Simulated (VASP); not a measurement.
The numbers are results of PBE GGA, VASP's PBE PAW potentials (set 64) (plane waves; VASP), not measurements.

A VASP calculation is set up with these files.

POSCAR:
```
NiAl
2.9656080
  1.0000000000   0.0000000000   0.0000000000
  0.0000000000   0.9940123577   0.0000000000
  0.0000000000   0.0000000000   0.9812537598
Al Ni
1 1
Cart
  0.5000000000   0.4970061788   0.4906268799
  0.0094750000   0.0000000000   0.0000000000
```

### KPOINTS
```
Automatic mesh
0
Gamma
11 11 11
0 0 0
```

**INCAR**
```
ALGO = Normal
EDIFF = 1E-6
ENCUT = 400
GGA = PE
ISIF = 2
ISMEAR = 1
LASPH = T
LCHARG = F
LMAXMIX = 4
LREAL = F
LWAVE = F
NELM = 100
PREC = Accurate
SIGMA = 0.1
SYSTEM = NiAl
```

POTCAR, in this order: Al Ni (PBE.64 set). Program: vasp_std.

Q: Predict the energy per atom (σ→0), pressure, largest force, band gap (on the k-mesh).

A: 
```yaml
energy per atom (σ→0): -5.253 eV/atom
band gap (on the k-mesh): none (metal, semimetal or under 0.01 eV)
pressure: -7.03 GPa
largest_force: 0.131 eV/Å
```

OSZICAR:
```
...
DAV:   7    -0.105316112314E+02    0.34842E+01   -0.17050E+01  4768   0.779E+01    0.124E+00
DAV:   8    -0.105197982090E+02    0.11813E-01   -0.50833E-01  5246   0.897E+00    0.963E-01
DAV:   9    -0.105070042023E+02    0.12794E-01   -0.53696E-02  5050   0.367E+00    0.178E-01
DAV:  10    -0.105066211924E+02    0.38301E-03   -0.14810E-03  4958   0.570E-01    0.685E-02
DAV:  11    -0.105066167700E+02    0.44224E-05   -0.47576E-05  5348   0.738E-02    0.227E-02
DAV:  12    -0.105066151222E+02    0.16478E-05   -0.20027E-06  3428   0.222E-02    0.529E-03
DAV:  13    -0.105066144680E+02    0.65418E-06   -0.52784E-07  2248   0.852E-03
   1 F= -.10506614E+02 E0= -.10506477E+02  d E =-.413345E-03
```

The compound is NiAl in the CsCl type structure. The cell was not relaxed at this level, atoms are displaced from their ideal sites. The run is not spin-polarised, so no magnetic state was tried. The electron count is odd and the run is not spin-polarised, which forces a metal.
